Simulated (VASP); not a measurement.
These are PBE GGA, VASP's PBE PAW potentials (set 64) (plane waves; VASP) values and carry that method's errors.

Input for VASP

### POSCAR
```
Zn35NO35
1
    4.9323206973    -8.5430314063     0.0000000000
    4.9323206973     8.5430314063     0.0000000000
    0.0000000000     0.0000000000    10.5847754337
Zn O N
35 35 1
Direct
  0.2222220000   0.1111110000   0.2500000000
  0.1111110000   0.2222220000   0.0000000000
  0.2222220000   0.1111110000   0.7500000000
  0.1111110000   0.2222220000   0.5000000000
  0.2222220000   0.4444440000   0.2500000000
  0.1111110000   0.5555560000   0.0000000000
  0.2222220000   0.4444440000   0.7500000000
  0.1111110000   0.5555560000   0.5000000000
  0.2222220000   0.7777780000   0.2500000000
  0.1111110000   0.8888890000   0.0000000000
  0.2222220000   0.7777780000   0.7500000000
  0.1111110000   0.8888890000   0.5000000000
  0.5555560000   0.1111110000   0.2500000000
  0.4444440000   0.2222220000   0.0000000000
  0.5555560000   0.1111110000   0.7500000000
  0.5555560000   0.4444440000   0.2500000000
  0.4444440000   0.5555560000   0.0000000000
  0.5555560000   0.4444440000   0.7500000000
  0.4444440000   0.5555560000   0.5000000000
  0.5555560000   0.7777780000   0.2500000000
  0.4444440000   0.8888890000   0.0000000000
  0.5555560000   0.7777780000   0.7500000000
  0.4444440000   0.8888890000   0.5000000000
  0.8888890000   0.1111110000   0.2500000000
  0.7777780000   0.2222220000   0.0000000000
  0.8888890000   0.1111110000   0.7500000000
  0.7777780000   0.2222220000   0.5000000000
  0.8888890000   0.4444440000   0.2500000000
  0.7777780000   0.5555560000   0.0000000000
  0.8888890000   0.4444440000   0.7500000000
  0.7777780000   0.5555560000   0.5000000000
  0.8888890000   0.7777780000   0.2500000000
  0.7777780000   0.8888890000   0.0000000000
  0.8888890000   0.7777780000   0.7500000000
  0.7777780000   0.8888890000   0.5000000000
  0.2247680000   0.1085880000   0.4387780000
  0.1111110000   0.2222220000   0.1910000000
  0.2222220000   0.1111110000   0.9410000000
  0.1111110000   0.2222220000   0.6910000000
  0.2222220000   0.4444440000   0.4410000000
  0.1111110000   0.5555560000   0.1910000000
  0.2222220000   0.4444440000   0.9410000000
  0.1111110000   0.5555560000   0.6910000000
  0.2222220000   0.7777780000   0.4410000000
  0.1111110000   0.8888890000   0.1910000000
  0.2222220000   0.7777780000   0.9410000000
  0.1111110000   0.8888890000   0.6910000000
  0.5549370000   0.1081280000   0.4377900000
  0.4444440000   0.2222220000   0.1910000000
  0.5555560000   0.1111110000   0.9410000000
  0.4449260000   0.2279040000   0.6865920000
  0.4444440000   0.5555560000   0.1910000000
  0.5555560000   0.4444440000   0.9410000000
  0.4444440000   0.5555560000   0.6910000000
  0.5555560000   0.7777780000   0.4410000000
  0.4444440000   0.8888890000   0.1910000000
  0.5555560000   0.7777780000   0.9410000000
  0.4444440000   0.8888890000   0.6910000000
  0.8888890000   0.1111110000   0.4410000000
  0.7777780000   0.2222220000   0.1910000000
  0.8888890000   0.1111110000   0.9410000000
  0.7777780000   0.2222220000   0.6910000000
  0.8888890000   0.4444440000   0.4410000000
  0.7777780000   0.5555560000   0.1910000000
  0.8888890000   0.4444440000   0.9410000000
  0.7777780000   0.5555560000   0.6910000000
  0.8888890000   0.7777780000   0.4410000000
  0.7777780000   0.8888890000   0.1910000000
  0.8888890000   0.7777780000   0.9410000000
  0.7777780000   0.8888890000   0.6910000000
  0.5597350000   0.4435220000   0.4396280000
```

**KPOINTS**
```
Automatic mesh
0
Gamma
1 1 1
0 0 0
```

### INCAR
```
NSW = 70
NUPDOWN = 3
ISIF = 2   ! forces and stress, cell fixed
LMAXMIX = 4   ! l cut-off of mixed one-centre charges
ISPIN = 2   ! spin-polarised
MAGMOM = 71*0.0423
LWAVE = .TRUE.
ISMEAR = 0
SIGMA = 0.05
GGA = PE   ! PBE
EDIFFG = -0.03
PREC = Normal
NELM = 100
ENCUT = 400
EDIFF = 1E-5
NELMIN = 4
LREAL = Auto   ! projection in real space or not
LCHARG = .FALSE.
ALGO = Fast   ! Davidson, then RMM-DIIS
ISYM = 0
LASPH = .TRUE.   ! aspherical one-centre terms
SYSTEM = Zn35NO35
LORBIT = 10
IBRION = 2   ! conjugate gradients
```

POTCAR, in this order: Zn O N (PBE.64 set). Program: vasp_gam.

At this cut-off the stress carries a Pulay error, which pulls relaxed volumes low. The supercell is sampled at Γ alone, which is coarse: total energies, pressure and levels can be off, energies of defects by several tenths of an eV.

Question: Estimate the energy per atom (σ→0).

Answer: 
```json
{
  "energy per atom (σ→0)": "-4.412 eV/atom"
}
```

OSZICAR:
```
...
       N       E                     dE             d eps       ncg     rms          rms(c)
DAV:   1    -0.313266730135E+03    0.52305E-03   -0.12587E+00  1568   0.216E+00    0.195E-01
RMM:   2    -0.313268997899E+03   -0.22678E-02   -0.24235E-02  1536   0.325E-01    0.143E-01
RMM:   3    -0.313269157928E+03   -0.16003E-03   -0.30815E-03  1536   0.121E-01    0.949E-02
RMM:   4    -0.313269147878E+03    0.10049E-04   -0.38669E-04  1550   0.445E-02    0.788E-02
RMM:   5    -0.313269115713E+03    0.32165E-04   -0.92578E-05  1406   0.213E-02    0.355E-02
RMM:   6    -0.313269115178E+03    0.53532E-06   -0.39184E-05  1091   0.119E-02
  12 F= -.31326912E+03 E0= -.31326761E+03  d E =-.186166E-02  mag=     3.0000
```

The cell is a supercell with a defect, built from ZnO (wurtzite): N_O-vac_Zn, neutral, with the total moment held at 3 μB by NUPDOWN.
